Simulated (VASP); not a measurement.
# CrB2W (P-3m1) in VASP: relaxation of cell and atoms with PBE

Aim: the relaxation of cell and atoms of CrB2W with PBE.

All numbers are computed with VASP 6.6.1; they aren't measurements. Logs are shortened: lines on timing, memory, paths and dates and some standing lists are left out, and cuts for length are marked.

## Step 1: The cell of the first run

The structure is trigonal, space group P-3m1 (No. 164). The conventional cell has a = 2.867 Å, b = 2.867 Å, c = 5.907 Å, α = 90.00°, β = 90.00°, γ = 120.00°. Within 3.0 Å of Cr (site symmetry -3m) lie 6 B at 2.15 Å and 6 Cr at 2.87 Å and 2 W at 2.95 Å. B (site symmetry 3m) has 3 Cr at 2.15 Å and 3 W at 2.29 Å and 6 B at 2.87 Å within 2.9 Å. Within 3.0 Å of W (site symmetry -3m) lie 6 B at 2.29 Å and 6 W at 2.87 Å and 2 Cr at 2.95 Å.

The cell was generated, and may not be a known phase.

## Step 2: Relaxation of cell and atoms, PBE

INCAR

```
PREC     = Accurate       # precision mode
ENCUT    = 500            # plane-wave cutoff, eV
EDIFF    = 1E-7           # SCF threshold, eV
ISMEAR   = 0              # smearing method
SIGMA    = 0.1            # smearing width, eV
LREAL    = F              # projectors in reciprocal space
LASPH    = T              # aspherical terms in the spheres
NELM     = 120            # most SCF steps
ALGO     = Normal         # electronic algorithm
ISIF     = 3              # what is computed and relaxed
LWAVE    = F              # write WAVECAR
LCHARG   = F              # write CHGCAR
GGA      = PE             # functional
IBRION   = 2              # ionic algorithm
NSW      = 100            # ionic steps
EDIFFG   = -0.01          # ionic threshold
GGA_COMPAT= F            
NELMIN   = 4
```

KPOINTS

```
regular mesh
0
Gamma
  18 18 8
```

POSCAR

```
CrB2W
1.0
    2.8668157266      0.0000000000      0.0000000000
   -1.4334078633      2.4827352472      0.0000000000
    0.0000000000      0.0000000000      5.9069407245
Cr B W
1 2 1
Direct
    0.0000000000      0.0000000000      0.0000000000
    0.3333333333      0.6666666667      0.7689961604
    0.6666666667      0.3333333333      0.2310038396
    0.0000000000      0.0000000000      0.5000000000
```

Potentials or basis: VASP PAW PBE potentials, release 64 (Cr_pv, B, W_sv).

On the command line:

```sh
$ cat potpaw_PBE.64/Cr_pv/POTCAR potpaw_PBE.64/B/POTCAR potpaw_PBE.64/W_sv/POTCAR > POTCAR
$ mpirun -np 1 vasp_std > vasp.out
```

OUTCAR:

```text
PREC = Accurate
   ENCUT = 500
   EDIFF = 1E-7
   ISMEAR = 0
   LREAL = F
   LASPH = T
   NELM = 120
   ISIF = 3
   GGA = PE
   IBRION = 2
   NSW = 100
   EDIFFG = -0.01
   NELMIN = 4

 ion  position               nearest neighbor table
   1  0.000  0.000  0.000-   2 2.15   3 2.15   2 2.15   3 2.15   3 2.15   2 2.15   4 2.95   4 2.95

   2  0.333  0.667  0.769-   1 2.15   1 2.15   1 2.15   4 2.29   4 2.29   4 2.29
   3  0.667  0.333  0.231-   1 2.15   1 2.15   1 2.15   4 2.29   4 2.29   4 2.29
   4  0.000  0.000  0.500-   2 2.29   3 2.29   2 2.29   3 2.29   3 2.29   2 2.29   1 2.95   1 2.95

  LATTYP: Found a hexagonal cell.
 ALAT       =     2.8668157266
 C/A-ratio  =     2.0604535791

  Lattice vectors:

 A1 = (   2.8668157266,   0.0000000000,   0.0000000000)
 A2 = (  -1.4334078633,   2.4827352472,   0.0000000000)
 A3 = (   0.0000000000,   0.0000000000,   5.9069407245)

Analysis of symmetry for initial positions (statically):
=====================================================================
 Subroutine PRICEL returns:
 Original cell was already a primitive cell.

 Routine SETGRP: Setting up the symmetry group for a
 hexagonal supercell.

 Subroutine GETGRP returns: Found 12 space group operations
 (whereof 12 operations were pure point group operations)
 out of a pool of 24 trial point group operations.

The static configuration has the point symmetry D_3d.

Analysis of symmetry for dynamics (positions and initial velocities):
=====================================================================
 Subroutine PRICEL returns:
 Original cell was already a primitive cell.

 Routine SETGRP: Setting up the symmetry group for a
 hexagonal supercell.

 Subroutine GETGRP returns: Found 12 space group operations
 (whereof 12 operations were pure point group operations)
 out of a pool of 24 trial point group operations.

The dynamic configuration has the point symmetry D_3d.

 Subroutine INISYM returns: Found 12 space group operations
 (whereof 12 operations are pure point group operations),
 and found     1 'primitive' translations

----------------------------------------------------------------------------------------

                                     Primitive cell

  volume of cell :      42.0429

  direct lattice vectors                    reciprocal lattice vectors
     2.866815727  0.000000000  0.000000000     0.348819072  0.201390785  0.000000000
    -1.433407863  2.482735247  0.000000000     0.000000000  0.402781570  0.000000000
     0.000000000  0.000000000  5.906940725     0.000000000  0.000000000  0.169292371

  length of vectors
     2.866815727  2.866815727  5.906940725     0.402781570  0.402781570  0.169292371

  position of ions in fractional coordinates (direct lattice)
     0.000000000  0.000000000  0.000000000
     0.333333333  0.666666667  0.768996160
     0.666666667  0.333333333  0.231003840
     0.000000000  0.000000000  0.500000000

  ion indices of the primitive-cell ions
   primitive index   ion index
                 1           1
                 2           2
                 3           3
                 4           4

----------------------------------------------------------------------------------------

 KPOINTS: regular mesh

Automatic generation of k-mesh.
 Grid dimensions read from file:
 generate k-points for:   18   18    8

 Generating k-lattice:

  Cartesian coordinates                     Fractional coordinates (reciprocal lattice)
     0.019378837  0.011188377  0.000000000     0.055555556 -0.000000000  0.000000000
     0.000000000  0.022376754  0.000000000     0.000000000  0.055555556  0.000000000
     0.000000000  0.000000000  0.021161546     0.000000000  0.000000000  0.125000000

  Length of vectors
     0.022376754  0.022376754  0.021161546

  Shift w.r.t. Gamma in fractional coordinates (k-lattice)
     0.000000000  0.000000000  0.000000000

 Subroutine IBZKPT returns following result:
 ===========================================

 Found    266 irreducible k-points:

 Following reciprocal coordinates:
            Coordinates               Weight
  0.000000  0.000000  0.000000      1.000000
  0.055556  0.000000  0.000000      6.000000
  0.111111  0.000000  0.000000      6.000000
  0.166667  0.000000  0.000000      6.000000
  0.222222  0.000000  0.000000      6.000000
  0.277778  0.000000  0.000000      6.000000
[... 16 lines left out ...]
  0.333333  0.111111  0.000000     12.000000
  0.388889  0.111111  0.000000     12.000000
 [... further k-points ...]
   k-points           NKPTS =    266   k-points in BZ     NKDIM =    266   number of bands    NBANDS=     20
   number of dos      NEDOS =    301   number of ions     NIONS =      4
   total plane-waves  NPLWV =  27648
   dimension x,y,z NGX =    24 NGY =   24 NGZ =   48
   dimension x,y,z NGXF=    48 NGYF=   48 NGZF=   96
   ions per type =               1   2   1
   NGX,Y,Z   is equivalent  to a cutoff of  13.92, 13.92, 13.51 a.u.
   NGXF,Y,Z  is equivalent  to a cutoff of  27.84, 27.84, 27.02 a.u.
 SYSTEM =  unknown system
   PREC   = accura    normal or accurate (medium, high low for compatibility)
   ISTART =      0    job   : 0-new  1-cont  2-samecut
   ICHARG =      2    charge: 1-file 2-atom 10-const
   ISPIN  =      1    spin polarized calculation?
   LNONCOLLINEAR =      F non collinear calculations
   LSORBIT =      F    spin-orbit coupling
   LASPH  =      T    aspherical Exc in radial PAW
   ENCUT  =  500.0 eV  36.75 Ry    6.06 a.u.   5.23  5.23 10.77*2*pi/ulx,y,z
   NELM   =    120;   NELMIN=  4; NELMDL= -5     # of ELM steps
   EDIFF  = 0.1E-06   stopping-criterion for ELM
   LREAL  =      F    real-space projection
   EDIFFG = -.1E-01   stopping-criterion for IOM
   NSW    =    100    number of steps for IOM
   IBRION =      2    ionic relax: 0-MD 1-quasi-New 2-CG
   NFREE  =      1    steps in history (QN), initial steepest desc. (CG)
   ISIF   =      3    stress and relaxation
   ISYM   =      2    0-nonsym 1-usesym 2-fastsym
   POTIM  = 0.5000    time-step for ionic-motion
   TEBEG  =    0.0;   TEEND  =   0.0 temperature during run
   PSTRESS=    0.0 pullay stress
   NELECT =      32.0000    total number of electrons
   NUPDOWN=      -1.0000    fix difference up-down
   EMIN   =  10.00;   EMAX   =-10.00  energy-range for DOS
   EFERMI =   0.00;   METHOD = LEGACY
   ISMEAR =     0;   SIGMA  =   0.10  broadening in eV -4-tet -1-fermi 0-gaus
   EFERMI_NEDOS =   21; number of points for ismear=-14 and -15
   IALGO  =     38    algorithm
   IMIX   =      4    mixing-type and parameters
     AMIX     =   0.40;   BMIX     =  1.00
     AMIX_MAG =   1.60;   BMIX_MAG =  1.00
  volume/ion in A,a.u.               =      10.51        70.93
  Fermi-wavevector in a.u.,A,eV,Ry     =   1.494722  2.824616 30.398071  2.234195
  Thomas-Fermi vector in A             =   2.606959
   LORBIT       =      0    0 simple, 1 ext, 2 COOP (PROOUT), +10 PAW based schemes
   GGA     = PE    functional components
   LHFCALC =     F    Hartree Fock is set to
   AEXX    =    0.0000 exact exchange contribution
   IVDW    =     0    specifies the selected vdW correction
   LEPSILON=     F    determine dielectric tensor
   LRPA    =     F    only Hartree local field effects (RPA)
 conjugate gradient relaxation of ions
 non-spin polarized calculation
 Gauss-broadening in eV      SIGMA  =   0.10
  energy-cutoff  :      500.00
  volume of cell :       42.04
 maximum number of plane-waves:      1090
 NGX is ok and might be reduce to    24
   NGX = 11   NGY = 11   NGZ = 21

--------------------------------------- Ionic step        1  -------------------------------------------

 number of electron      32.0000009 magnetization

 Free energy of the ion-electron system (eV)
  ---------------------------------------------------
  ext. energy  EPLUGINS =         0.00000000
  ---------------------------------------------------
  free energy    TOTEN  =       -35.41399055 eV

  energy without entropy =      -35.39933337  energy(sigma->0) =      -35.40666196

------------------------ aborting loop because EDIFF is reached ----------------------------------------

  FORCE on cell =-STRESS in cart. coord.  units (eV):
  Direction    XX          YY          ZZ          XY          YZ          ZX
  --------------------------------------------------------------------------------------
  -------------------------------------------------------------------------------------
  Total       -0.1647692     -0.1647692      0.1693220      0.0000000     -0.0000000      0.0000000
  in kB       -6.2790482     -6.2790482      6.4525463      0.0000000     -0.0000000      0.0000000
  external PRESSURE =      -2.0351833 kB  Pullay stress =       0.0000000 kB
[... 137 lines left out ...]
  energy  without entropy=      -35.4005856790  energy(sigma->0) =      -35.40765220

--------------------------------------- Ionic step        5  -------------------------------------------

 number of electron      32.0000008 magnetization

 Free energy of the ion-electron system (eV)
  ---------------------------------------------------
  ext. energy  EPLUGINS =         0.00000000
  ---------------------------------------------------
  free energy    TOTEN  =       -35.41492349 eV

  energy without entropy =      -35.40074681  energy(sigma->0) =      -35.40783515

 E-fermi :   8.8217     XC(G=0): -13.0373

 val. band max:        8.8209697565   @ k =   0.2222   0.0556   0.5000
 cond. band min:       8.8225462639   @ k =   0.3889   0.0556   0.3750
 fundamental gap:      0.0015765074
 Fermi energy:         8.8216765544

 k-point     1 :       0.0000    0.0000    0.0000
  band No.  band energies     occupation
      1     -64.6533      2.00000
      2     -33.8657      2.00000
      3     -33.8657      2.00000
      4     -33.7834      2.00000
      5     -28.9307      2.00000
      6     -28.4873      2.00000
[... 12 lines left out ...]
     19      11.2882      0.00000
[... 513 lines left out ...]
      4     -33.7454      2.00000
      5     -29.3245      2.00000
      6     -28.7809      2.00000
[... 12 lines left out ...]
     19      11.1495      0.00000
     20      11.7271      0.00000

 [... further k-points ...]

------------------------ aborting loop because EDIFF is reached ----------------------------------------

  FORCE on cell =-STRESS in cart. coord.  units (eV):
  Direction    XX          YY          ZZ          XY          YZ          ZX
  --------------------------------------------------------------------------------------
  -------------------------------------------------------------------------------------
  Total        0.0022105      0.0022105      0.0060377      0.0000000     -0.0000000      0.0000000
  in kB        0.0843788      0.0843788      0.2304738      0.0000000     -0.0000000      0.0000000
  external PRESSURE =       0.1330771 kB  Pullay stress =       0.0000000 kB
[... 19 lines left out ...]
  FREE ENERGIE OF THE ION-ELECTRON SYSTEM (eV)
  ---------------------------------------------------
  free  energy   TOTEN  =       -35.4149234949 eV

  energy  without entropy=      -35.4007468079  energy(sigma->0) =      -35.40783515

 reached required accuracy - stopping structural energy minimisation
```

It took 15 min on 1 thread of Oxide Virtual Turin-like, shared host; peak memory 0.34 GiB.

What came out:

```
Free energy                           : -35.4149 eV
Relaxed volume                        : 10.49 Å³/atom
Relaxed cell                          : a = 2.859 Å, b = 2.859 Å, c = 5.930 Å, α = 90.00°, β = 90.00°, γ = 120.00°
Space group after relaxing (to 0.1 Å) : P-3m1 (No. 164)
Energy gained by relaxing             : 0.2 meV/atom
Ionic steps                           : 5
Pressure after relaxing               : 0.0 GPa
Band gap on the k mesh                : zero (bands 16 and 17 overlap by 1.06 eV)
```

Step by step:
```csv
step,energy change (eV),largest force (eV/Å),pressure (GPa),volume (Å³)
1,0.0000,0.0428,-0.20,42.04
2,-0.0008,0.0187,0.19,41.96
3,-0.0009,0.0077,0.37,41.92
4,-0.0007,0.0172,-0.59,42.06
5,-0.0009,0.0015,0.01,41.97
```

Final structure:
```
Cr B W
1.0
     2.85886    0.00000    0.00000
    -1.42943    2.47584    0.00000
     0.00000    0.00000    5.92990
Cr B W
1 2 1
Cartesian
  0.0000 0.0000 0.0000
  0.0000 1.6506 4.5635
  1.4294 0.8253 1.3664
  0.0000 0.0000 2.9650
```

Caveat: spin-orbit coupling is left out, which moves the levels of the heavy elements; the run has no spin polarisation. Spin polarisation is off, so any magnetic state and its effect on volume and gap are missing.
